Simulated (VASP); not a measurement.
Here is the system:

```yaml
crystal:
  lattice:
    - [0.00000, 2.23929, 2.23929]
    - [2.23929, 0.00000, 2.23929]
    - [2.23929, 2.23929, 0.00000]
  atoms:
    - { symbol: Ta, position: [0.00000, 0.00000, 0.00000] }
    - { symbol: C, position: [0.51116, 0.48884, 0.48884] }
```

The numbers are results of PBE GGA, VASP's PBE PAW potentials (set 64) (plane waves; VASP 6.6.1), not measurements. Settings: 600 eV cut-off, 14×14×14 Γ-centred mesh, first-order Methfessel-Paxton smearing of 0.10 eV, potentials Ta_pv C.

Task: Which forces act on the atoms, in eV/Å?

Result: 
| atom | Fx | Fy | Fz |
|---|---|---|---|
| Ta1 | -0.579 | 0.000 | 0.000 |
| C2 | 0.579 | 0.000 | 0.000 |

Task: Give the stress tensor in GPa (positive for a compressed cell).

Result: 
```
 0.97   0.00   0.00
 0.00  -0.04   0.00
 0.00   0.00  -0.04
```
The pressure is its mean diagonal, 0.30 GPa.

The compound is TaC in the rock salt structure. This cell was strained or had an atom moved on purpose. The electron count is odd and the run is not spin-polarised, which forces a metal.
